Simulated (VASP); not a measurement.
# Driving VASP from ASE on ZnS (Wurtzite-2H)

Do ASE scripts that read ZnS (Wurtzite-2H) from different structure formats give one answer, and do several routes find one equilibrium volume? All runs use LDA. Left out of this account: 1 further run (fields: a reference on another mesh). The start is a cell from a database of measured crystal structures.

Main program and level: VASP 6.6.1; LDA; plane waves and PAW (Zn, S).

The database entry behind the starting cell has ideal inner coordinates that were not refined, so it need not match the best structure at ambient conditions.

### 1. Starting point

It takes space group P6_3mc (No. 186, hexagonal). Conventional cell: a = 3.818 Å, b = 3.818 Å, c = 6.260 Å, α = 90.00°, β = 90.00°, γ = 120.00°. Nearest to Zn lie 4 S at 2.34 to 2.35 Å. Nearest to S lie 4 Zn at 2.34 to 2.35 Å. Farther neighbours and most contacts between anions are not listed.

Coordinates:

```cif
data_structure
_symmetry_space_group_name_H-M 'P 1'
_symmetry_Int_Tables_number 1
_cell_length_a 3.8180
_cell_length_b 3.8180
_cell_length_c 6.2600
_cell_angle_alpha 90.000
_cell_angle_beta 90.000
_cell_angle_gamma 120.000
_cell_volume 79.03
loop_
_atom_site_label
_atom_site_type_symbol
_atom_site_fract_x
_atom_site_fract_y
_atom_site_fract_z
_atom_site_occupancy
Zn1 Zn 0.33333 0.66667 0.00000 1
Zn2 Zn 0.66667 0.33333 0.50000 1
S3 S 0.33333 0.66667 0.37500 1
S4 S 0.66667 0.33333 0.87500 1
```

### 2. Total energy, forces and stress (LDA, through ASE)

A single point through ASE, with the structure typed into the script.

File run.py:

```python
import numpy as np
from ase.calculators.vasp import Vasp
from ase import Atoms
from ase.dft.bandgap import bandgap

atoms = Atoms(['Zn', 'Zn', 'S', 'S'],
              cell=[[3.818, 0.0, 0.0], [-1.909, 3.30648499, 0.0], [0.0, 0.0, 6.26]],
              scaled_positions=[[0.33333333, 0.66666667, 0.0], [0.66666667, 0.33333333, 0.5], [0.33333333, 0.66666667, 0.375], [0.66666667, 0.33333333, 0.875]],
              pbc=True)

calc = Vasp(
    xc='lda',
    pp='LDA',
    prec='Accurate',
    encut=400,
    ediff=1e-06,
    nelm=100,
    ismear=-1,
    sigma=0.05,
    lreal=False,
    algo='Normal',
    nbands=24,
    lorbit=11,
    lwave=False,
    lcharg=False,
    kpar=4,
    isif=2,
    pp_version='64',
    setups={'Zn': '', 'S': ''},
    kpts=(7, 7, 4),
    gamma=True,
    txt='vasp.out',
)
atoms.calc = calc

print("energy (eV):", round(atoms.get_potential_energy(), 6))
print("Fermi level (eV):", round(calc.get_fermi_level(), 4))
print("forces (eV/A):")
print(np.round(atoms.get_forces(), 4))
print("stress (GPa, Voigt, tension positive):", np.round(atoms.get_stress() * 160.21766, 3))
gap, p1, p2 = bandgap(calc, direct=False)
print("gap on the mesh (eV):", round(gap, 4))
```

Potentials, in the order of the species: Zn and S (LDA family, release 64).

Started as:

```
$ export ASE_VASP_COMMAND="mpirun -np 4 vasp_std"
$ python run.py
```

The log of the run:

```text
energy (eV): -16.336442
Fermi level (eV): 2.9514
forces (eV/A):
[[-0.      0.      0.0139]
 [ 0.      0.      0.0139]
 [-0.     -0.     -0.0139]
 [ 0.      0.     -0.0139]]
stress (GPa, Voigt, tension positive): [ 4.612  4.612  4.669 -0.    -0.    -0.   ]
gap on the mesh (eV): 1.9496
```

Wall time 10 s (4 MPI ranks of Intel Xeon Platinum 8259CL at 2.50GHz (Skylake/Cascade Lake), shared host); peak memory 0.61 GiB; 34 s of CPU time.

The logs omit lines about the potential files and the build; timing stands in the text.

ASE turned this into the INCAR:

```
ENCUT = 400.000000
SIGMA = 0.050000
EDIFF = 1.00e-06
ALGO = Normal
PREC = Accurate
ISIF = 2
ISMEAR = -1
KPAR = 4
LORBIT = 11
NBANDS = 24
NELM = 100
LCHARG = .FALSE.
LWAVE = .FALSE.
LREAL = .FALSE.
```

The KPOINTS that ASE wrote:

```
KPOINTS created by Atomic Simulation Environment
0
Gamma
7 7 4
0 0 0
```

vasp.out:

```text
[banner, memory and clock lines left out]
running    4 mpi-ranks, on    1 nodes
 distrk:  each k-point on    1 cores,    4 groups
 distr:  one band on    1 cores,    1 groups

 POSCAR found type information on POSCAR ZnS
 POSCAR found :  2 types and       4 ions
 LDA part: xc-table for (Slater(with rela. corr.)+CA(PZ))
 , standard interpolation
 POSCAR, INCAR and KPOINTS ok, starting setup
 FFT: planning ... GRIDC
 FFT: planning ... GRID_SOFT
 FFT: planning ... GRID
 WAVECAR not read
 entering main loop
       N       E                     dE             d eps       ncg     rms          rms(c)
DAV:   1     0.210326703630E+03    0.21033E+03   -0.14932E+04  1152   0.151E+03
DAV:   2     0.126738089070E+01   -0.20906E+03   -0.20301E+03  1240   0.324E+02
DAV:   3    -0.168422373097E+02   -0.18110E+02   -0.18003E+02  1448   0.102E+02
DAV:   4    -0.171839533775E+02   -0.34172E+00   -0.34145E+00  1368   0.146E+01
DAV:   5    -0.171906609681E+02   -0.67076E-02   -0.67072E-02  1472   0.192E+00    0.967E+00
DAV:   6    -0.163602558567E+02    0.83041E+00   -0.18494E+00  1696   0.404E+01    0.740E+00
DAV:   7    -0.163558289084E+02    0.44269E-02   -0.14324E+00  1288   0.715E+00    0.310E+00
DAV:   8    -0.163371884179E+02    0.18640E-01   -0.64662E-02  1576   0.259E+00    0.865E-01
DAV:   9    -0.163363582743E+02    0.83014E-03   -0.12326E-02  1608   0.177E+00    0.253E-01
DAV:  10    -0.163364211149E+02   -0.62841E-04   -0.62503E-04  1472   0.256E-01    0.152E-01
DAV:  11    -0.163364463829E+02   -0.25268E-04   -0.78215E-05  1416   0.142E-01    0.101E-01
DAV:  12    -0.163364412597E+02    0.51233E-05   -0.34022E-05  1392   0.120E-01    0.936E-03
DAV:  13    -0.163364416093E+02   -0.34969E-06   -0.23762E-06  1096   0.105E-02
   1 F= -.16336442E+02 E0= -.16336442E+02  d E =-.127662E-09
```

Parts of OUTCAR (step 2):

```text
ion  position               nearest neighbor table
   1  0.333  0.667  0.000-   4 2.34   4 2.34   4 2.34   3 2.35
   2  0.667  0.333  0.500-   3 2.34   3 2.34   3 2.34   4 2.35
   3  0.333  0.667  0.375-   2 2.34   2 2.34   2 2.34   1 2.35
   4  0.667  0.333  0.875-   1 2.34   1 2.34   1 2.34   2 2.35

  LATTYP: Found a hexagonal cell.
 ALAT       =     3.8180000000
 C/A-ratio  =     1.6396018858

 Subroutine GETGRP returns: Found 12 space group operations
 (whereof  6 operations were pure point group operations)

The static configuration has the point symmetry C_3v.
 The point group associated with its full space group is C_6v.

 Found     24 irreducible k-points:

   k-points           NKPTS =     24   k-points in BZ     NKDIM =     24   number of bands    NBANDS=     24

   dimension x,y,z NGX =    28 NGY =   28 NGZ =   42
   dimension x,y,z NGXF=    56 NGYF=   56 NGZF=   84

   ENCUT  =  400.0 eV  29.40 Ry    5.42 a.u.   6.23  6.23 10.21*2*pi/ulx,y,z

   NELECT =      36.0000    total number of electrons

 k-points in reciprocal lattice and weights: KPOINTS created by Atomic Simulation Env
   0.00000000  0.00000000  0.00000000       0.005
   0.14285714  0.00000000  0.00000000       0.031
   0.28571429  0.00000000  0.00000000       0.031
   0.42857143 -0.00000000  0.00000000       0.031
   0.14285714  0.14285714  0.00000000       0.031
   0.28571429  0.14285714  0.00000000       0.061
   0.42857143  0.14285714  0.00000000       0.031
   0.28571429  0.28571429  0.00000000       0.031
   0.00000000  0.00000000  0.25000000       0.010
[...]
0.42857143  0.14285714  0.50000000       0.031
   0.28571429  0.28571429  0.50000000       0.031

 average (electrostatic) potential at core
       1 -37.4762       2 -37.4762       3 -89.2115       4 -89.2115

 E-fermi :   2.9514

 k-point     1 :       0.0000    0.0000    0.0000
  band No.  band energies     occupation
    ...
     14       1.0330      2.00000
     15       1.0330      2.00000
     16       1.8544      2.00000
     17       1.9297      2.00000
     18       1.9297      2.00000
     19       3.8793      0.00000
     20       4.8170      0.00000
     21       8.0917      0.00000
     22       8.0917      0.00000
     23       8.3629      0.00000
    ...

 k-point     2 :       0.1429    0.0000    0.0000
  band No.  band energies     occupation
    ...
     14       0.0406      2.00000
     15       0.7259      2.00000
     16       0.8255      2.00000
     17       1.6735      2.00000
     18       1.7584      2.00000
     19       4.8552      0.00000
     20       5.6534      0.00000
     21       7.5909      0.00000
     22       8.4613      0.00000
     23       8.6260      0.00000
    ...

 k-point     3 :       0.2857    0.0000    0.0000
  band No.  band energies     occupation
    ...
     14      -1.4028      2.00000
     15      -0.6987      2.00000
     16       0.1458      2.00000
     17       1.1122      2.00000
     18       1.3730      2.00000
     19       5.7464      0.00000
     20       5.8025      0.00000
     21       7.5781      0.00000
     22       8.3341      0.00000
     23       8.8335      0.00000
    ...

  Total       -2.2750307     -2.2750307     -2.3031040      0.0000000      0.0000000      0.0000000
  in kB      -46.1233701    -46.1233700    -46.6925199      0.0000000      0.0000000      0.0000000
  external PRESSURE =     -46.3130867 kB  Pullay stress =       0.0000000 kB

  energy-cutoff  :      400.00
  volume of cell :       79.03
      direct lattice vectors                 reciprocal lattice vectors
     3.818000000  0.000000000  0.000000000     0.261917234  0.151217986  0.000000000
    -1.909000000  3.306484990  0.000000000     0.000000000  0.302435971  0.000000000
     0.000000000  0.000000000  6.260000000     0.000000000  0.000000000  0.159744409

 POSITION                                       TOTAL-FORCE (eV/Angst)
 -----------------------------------------------------------------------------------
     -0.00000      2.20432      0.00000        -0.000000      0.000000      0.013878
      1.90900      1.10216      3.13000         0.000000      0.000000      0.013878
     -0.00000      2.20432      2.34750        -0.000000     -0.000000     -0.013878
      1.90900      1.10216      5.47750         0.000000      0.000000     -0.013878
 -----------------------------------------------------------------------------------
    total drift:                               -0.000011      0.000006      0.000284

  FREE ENERGIE OF THE ION-ELECTRON SYSTEM (eV)
  ---------------------------------------------------
  free  energy   TOTEN  =       -16.3364416093 eV

  energy  without entropy=      -16.3364416092  energy(sigma->0) =      -16.33644161

 total charge
# of ion       s       p       d       tot
------------------------------------------
    1        0.532   0.485   9.797  10.814
    2        0.532   0.485   9.797  10.814
    3        1.314   2.411   0.000   3.725
    4        1.314   2.411   0.000   3.725
--------------------------------------------------
tot          3.692   5.792  19.593  29.078

[... 3 further parts left out ...]
```

The gap is read on the k-mesh alone, so it is an upper bound where the band edges lie off the mesh. At this level the cell is under a tension of 4.6 GPa, so at these settings it is away from equilibrium.

This step gave:

```yaml
electronic_steps: 13
electrons: 36
bands: 24
irreducible_k_points: 24
symmetry_operations: 12
free_energy_toten: -16.34 eV
fermi_energy: 2.951 eV
pressure: -4.631 GPa
metallic: no
valence_top_at_k: 0, 0, 0
conduction_bottom_at_k: 0, 0, 0
least_direct_gap_at_k: 0, 0, 0
gap_on_the_k_mesh: 1.950 eV
least_direct_gap_on_the_k_mesh: 1.950 eV
```

The pressure is -4.63 GPa and the largest force 0.014 eV/Å, so the cell is not at a minimum at these settings.

### 3. Self-consistent run (LDA, through ASE)

The single point through ASE, with the structure read from a CIF with its space group. The mesh changes to 6×6×3, so this is no clean test of the format.

Edit run.py of step 2 so:

```diff
@@ -2,9 +2,6 @@
 from ase.calculators.vasp import Vasp
-from ase import Atoms
+from ase.io import read
 from ase.dft.bandgap import bandgap
 
-atoms = Atoms(['Zn', 'Zn', 'S', 'S'],
-              cell=[[3.818, 0.0, 0.0], [-1.909, 3.30648499, 0.0], [0.0, 0.0, 6.26]],
-              scaled_positions=[[0.33333333, 0.66666667, 0.0], [0.66666667, 0.33333333, 0.5], [0.33333333, 0.66666667, 0.375], [0.66666667, 0.33333333, 0.875]],
-              pbc=True)
+atoms = read('ZnS.cif')
 
@@ -29,3 +26,3 @@
     setups={'Zn': '', 'S': ''},
-    kpts=(7, 7, 4),
+    kpts=(6, 6, 3),
     gamma=True,
```

File ZnS.cif:

```cif
data_ZnS
_cell_length_a 3.81800000
_cell_length_b 3.81800000
_cell_length_c 6.26000000
_cell_angle_alpha 90.00000000
_cell_angle_beta 90.00000000
_cell_angle_gamma 120.00000000
_space_group_name_H-M_alt 'P6_3mc'
_space_group_name_Hall 'P 6c -2c'
_space_group_IT_number 186
loop_
_space_group_symop_operation_xyz
'x,y,z'
'x-y,x,z+1/2'
'-y,x-y,z'
'-x,-y,z+1/2'
'-x+y,-x,z'
'y,-x+y,z+1/2'
'y,x,z+1/2'
'x,x-y,z'
'x-y,-y,z+1/2'
'-y,-x,z'
'-x,-x+y,z+1/2'
'-x+y,y,z'
loop_
_atom_site_label
_atom_site_type_symbol
_atom_site_symmetry_multiplicity
_atom_site_Wyckoff_symbol
_atom_site_fract_x
_atom_site_fract_y
_atom_site_fract_z
_atom_site_occupancy
Zn1 Zn 2 b 0.3333333333 0.6666666667 0.0000000000 1
S1 S 2 b 0.3333333333 0.6666666667 0.3750000000 1
```

The log of the run:

```text
energy (eV): -16.331721
Fermi level (eV): 2.9407
forces (eV/A):
[[ 0.      0.      0.0146]
 [-0.      0.      0.0146]
 [-0.     -0.     -0.0146]
 [-0.      0.     -0.0146]]
stress (GPa, Voigt, tension positive): [ 4.598  4.598  4.662 -0.    -0.     0.   ]
gap on the mesh (eV): 1.9487
```

Wall time 7.8 s (4 MPI ranks); peak memory 0.58 GiB; 24 s of CPU time.

The INCAR that ASE wrote:

```
ENCUT = 400.000000
SIGMA = 0.050000
EDIFF = 1.00e-06
ALGO = Normal
PREC = Accurate
ISIF = 2
ISMEAR = -1
KPAR = 4
LORBIT = 11
NBANDS = 24
NELM = 100
LCHARG = .FALSE.
LWAVE = .FALSE.
LREAL = .FALSE.
```

ASE turned this into the KPOINTS:

```
KPOINTS created by Atomic Simulation Environment
0
Gamma
6 6 3
0 0 0
```

VASP's own log, vasp.out:

```text
[... set-up lines as in an earlier step ...]
 entering main loop
       N       E                     dE             d eps       ncg     rms          rms(c)
DAV:   1     0.206666379697E+03    0.20667E+03   -0.14985E+04   672   0.151E+03
DAV:   2     0.126459515734E+01   -0.20540E+03   -0.19806E+03   744   0.322E+02
DAV:   3    -0.168437704408E+02   -0.18108E+02   -0.18031E+02   816   0.101E+02
DAV:   4    -0.171815596673E+02   -0.33779E+00   -0.33762E+00   824   0.147E+01
DAV:   5    -0.171879869904E+02   -0.64273E-02   -0.64268E-02   832   0.188E+00    0.966E+00
DAV:   6    -0.163570733782E+02    0.83091E+00   -0.18771E+00  1008   0.404E+01    0.739E+00
DAV:   7    -0.163507891505E+02    0.62842E-02   -0.14140E+00   744   0.715E+00    0.311E+00
DAV:   8    -0.163324950024E+02    0.18294E-01   -0.61017E-02   920   0.241E+00    0.863E-01
DAV:   9    -0.163316426251E+02    0.85238E-03   -0.11658E-02   912   0.167E+00    0.251E-01
DAV:  10    -0.163317013629E+02   -0.58738E-04   -0.56538E-04   856   0.247E-01    0.147E-01
DAV:  11    -0.163317251597E+02   -0.23797E-04   -0.73308E-05   800   0.124E-01    0.925E-02
DAV:  12    -0.163317209308E+02    0.42289E-05   -0.28742E-05   816   0.109E-01    0.745E-03
DAV:  13    -0.163317212154E+02   -0.28464E-06   -0.15869E-06   512   0.100E-02
   1 F= -.16331721E+02 E0= -.16331721E+02  d E =-.206300E-09
```

OUTCAR, selected parts (step 3):

```text
 Found     14 irreducible k-points:

   k-points           NKPTS =     14   k-points in BZ     NKDIM =     14   number of bands    NBANDS=     24

   NELECT =      36.0000    total number of electrons

 E-fermi :   2.9407

 k-point     1 :       0.0000    0.0000    0.0000
  band No.  band energies     occupation
    ...
     14       1.0346      2.00000
     15       1.0346      2.00000
     16       1.8562      2.00000
     17       1.9314      2.00000
     18       1.9314      2.00000
     19       3.8801      0.00000
     20       4.8175      0.00000
     21       8.0921      0.00000
     22       8.0921      0.00000
     23       8.3634      0.00000
    ...

 k-point     2 :       0.1667   -0.0000    0.0000
  band No.  band energies     occupation
    ...
     14      -0.2185      2.00000
     15       0.5648      2.00000
     16       0.6350      2.00000
     17       1.6078      2.00000
     18       1.7031      2.00000
     19       5.0609      0.00000
     20       5.7931      0.00000
     21       7.5492      0.00000
     22       8.5596      0.00000
     23       8.5888      0.00000
    ...

  Total       -2.2681630     -2.2681630     -2.2996362     -0.0000000      0.0000000      0.0000000
  in kB      -45.9841368    -45.9841368    -46.6222152     -0.0000000      0.0000000      0.0000000
  external PRESSURE =     -46.1968296 kB  Pullay stress =       0.0000000 kB

  energy-cutoff  :      400.00
  volume of cell :       79.03
      direct lattice vectors                 reciprocal lattice vectors
     3.818000000  0.000000000  0.000000000     0.261917234  0.151217986  0.000000000
    -1.909000000  3.306484992  0.000000000     0.000000000  0.302435971  0.000000000
     0.000000000  0.000000000  6.260000000     0.000000000  0.000000000  0.159744409

 POSITION                                       TOTAL-FORCE (eV/Angst)
 -----------------------------------------------------------------------------------
     -0.00000      2.20432      0.00000         0.000000      0.000000      0.014639
      1.90900      1.10216      3.13000        -0.000000      0.000000      0.014639
     -0.00000      2.20432      2.34750        -0.000000     -0.000000     -0.014639
      1.90900      1.10216      5.47750        -0.000000      0.000000     -0.014639
 -----------------------------------------------------------------------------------
    total drift:                                0.000000     -0.000000      0.000401

  FREE ENERGIE OF THE ION-ELECTRON SYSTEM (eV)
  ---------------------------------------------------
  free  energy   TOTEN  =       -16.3317212154 eV

  energy  without entropy=      -16.3317212152  energy(sigma->0) =      -16.33172122

 total charge
# of ion       s       p       d       tot
------------------------------------------
    1        0.531   0.485   9.797  10.813
    2        0.531   0.485   9.797  10.813
    3        1.314   2.412   0.000   3.726
    4        1.314   2.412   0.000   3.726
--------------------------------------------------
tot          3.691   5.794  19.594  29.078

[... 6 parts as in an earlier step ...]

[... 6 further parts left out ...]
```

A gap read on the k-mesh alone can miss the band edges.

This step gave:

```
irreducible k points           : 14
free energy (TOTEN)            : -16.33 eV
Fermi energy                   : 2.941 eV
pressure                       : -4.620 GPa
gap on the k-mesh              : 1.949 eV
least direct gap on the k-mesh : 1.949 eV
```

The energy lies +1.18 meV an atom from the first script, on another mesh.

[end of part 1 of 3]

[Lines on the potential files, build, host, timing and source positions are cut from VASP's logs without a mark.]

[Logs are printed without paths, hosts, clocks, repeated set-up lines and the standing remarks that a program may print on its own settings, such as how far it seeks lower states.]

[Hosts, paths, dates, database ids (printed as entryN), source tags and the programs' standing remarks are cut or masked in the printed files.]

[A measured line is paired with the nearest computed mode of its activity, which favours agreement.]

[In band tables of VASP the shares of atoms and orbitals are scaled to a sum of 1 inside the atoms' spheres.]
